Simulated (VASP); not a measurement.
Input for VASP

**POSCAR**
```
Mg2Si
1
    0.0000000000     3.2385000000     3.2385000000
    3.2385000000     0.0000000000     3.2385000000
    3.2385000000     3.2385000000     0.0000000000
Mg Si
2 1
Direct
  0.2500000000   0.2500000000   0.2500000000
  0.7500000000   0.7500000000   0.7500000000
  0.0000000000   0.0000000000   0.0000000000
```

### KPOINTS
```
k-points along high-symmetry lines
6
Line-mode
Reciprocal
  0.000000   0.000000   0.000000 ! GAMMA
  0.500000   0.000000   0.500000 ! X

  0.500000   0.000000   0.500000 ! X
  0.625000   0.250000   0.625000 ! U

  0.375000   0.375000   0.750000 ! K
  0.000000   0.000000   0.000000 ! GAMMA

  0.000000   0.000000   0.000000 ! GAMMA
  0.500000   0.500000   0.500000 ! L

  0.500000   0.500000   0.500000 ! L
  0.500000   0.250000   0.750000 ! W

  0.500000   0.250000   0.750000 ! W
  0.500000   0.000000   0.500000 ! X
```

### INCAR
```
SYSTEM = Mg2Si
PREC = Accurate
ENCUT = 400
EDIFF = 1E-6
NELM = 100
ALGO = Normal
LREAL = .FALSE.
LASPH = .TRUE.
ISMEAR = 0
SIGMA = 0.05
GGA = PE
LWAVE = .FALSE.
LCHARG = .FALSE.
ISIF = 2
```

POTCAR, in this order: Mg Si (PBE.64 set). Program: vasp_std.

What VASP printed:

File standard output:
```
 POSCAR found type information on POSCAR MgSi
 POSCAR found :  2 types and       3 ions
 Reading from existing POTCAR
 Reading from existing POTCAR
 LDA part: xc-table for (Slater+PW92), standard interpolation
 POSCAR, INCAR and KPOINTS ok, starting setup
 WAVECAR not read
 entering main loop
       N       E                     dE             d eps       ncg     rms          rms(c)
DAV:   1     0.430489192618E+01    0.43049E+01   -0.23719E+03   576   0.575E+02
DAV:   2    -0.811946953944E+01   -0.12424E+02   -0.11803E+02   872   0.571E+01
DAV:   3    -0.843058451878E+01   -0.31111E+00   -0.31111E+00   712   0.103E+01
DAV:   4    -0.843214996076E+01   -0.15654E-02   -0.15654E-02   944   0.868E-01
DAV:   5    -0.843215361541E+01   -0.36546E-05   -0.36546E-05   792   0.322E-02    0.379E+00
DAV:   6    -0.774496875199E+01    0.68718E+00   -0.17481E+00   672   0.542E+00    0.212E+00
DAV:   7    -0.765102128224E+01    0.93947E-01   -0.55083E-01   736   0.326E+00    0.994E-01
DAV:   8    -0.765170009924E+01   -0.67882E-03   -0.21581E-02   704   0.938E-01    0.229E-01
DAV:   9    -0.765117150277E+01    0.52860E-03   -0.13069E-03   768   0.196E-01    0.203E-01
DAV:  10    -0.765121638840E+01   -0.44886E-04   -0.10655E-03   704   0.159E-01    0.105E-01
DAV:  11    -0.765122914386E+01   -0.12755E-04   -0.66748E-05   768   0.531E-02    0.626E-02
DAV:  12    -0.765123059386E+01   -0.14500E-05   -0.17340E-05   712   0.196E-02    0.367E-03
DAV:  13    -0.765123089036E+01   -0.29650E-06   -0.30903E-06   672   0.108E-02
   1 F= -.76512309E+01 E0= -.76507886E+01  d E =-.884669E-03
```

OUTCAR:
```
------------------------ aborting loop because EDIFF is reached ----------------------------------------
  FORCE on cell =-STRESS in cart. coord.  units (eV):
  Direction    XX          YY          ZZ          XY          YZ          ZX
  --------------------------------------------------------------------------------------
  Total       -0.7899314     -0.7899314     -0.7899314     -0.0000000      0.0000000      0.0000000
  in kB      -18.6310902    -18.6310902    -18.6310902     -0.0000000      0.0000000      0.0000000
  external PRESSURE =     -18.6310902 kB  Pullay stress =       0.0000000 kB
  volume of cell :       67.93
      direct lattice vectors                 reciprocal lattice vectors
     0.000000000  3.238500000  3.238500000    -0.154392466  0.154392466  0.154392466
     3.238500000  0.000000000  3.238500000     0.154392466 -0.154392466  0.154392466
     3.238500000  3.238500000  0.000000000     0.154392466  0.154392466 -0.154392466
  FREE ENERGIE OF THE ION-ELECTRON SYSTEM (eV)
  ---------------------------------------------------
  free  energy   TOTEN  =        -7.6512308904 eV

  energy  without entropy=       -7.6503462213  energy(sigma->0) =       -7.65078856
```
(Selected blocks of OUTCAR.)

**Question.** The run ends quietly. Is anything wrong with it?

**Answer.** The cause: a line-mode KPOINTS file was used for a self-consistent run. The run ends without an error. Against the sound run, the energy per atom (σ→0) increases by 0.392 eV/atom; the pressure rises by 0.86 GPa. To mend it, correct KPOINTS.
### KPOINTS
```
Automatic mesh
0
Gamma
5 5 5
0 0 0
```
The mended run (PBE GGA, plane waves, VASP's PBE PAW potentials (set 64)) converges, and its OSZICAR ends with
```
   1 F= -.88277744E+01 E0= -.88277744E+01  d E =-.190349E-10
```

The compound is Mg2Si in the antifluorite structure. The cell was not relaxed at this level.
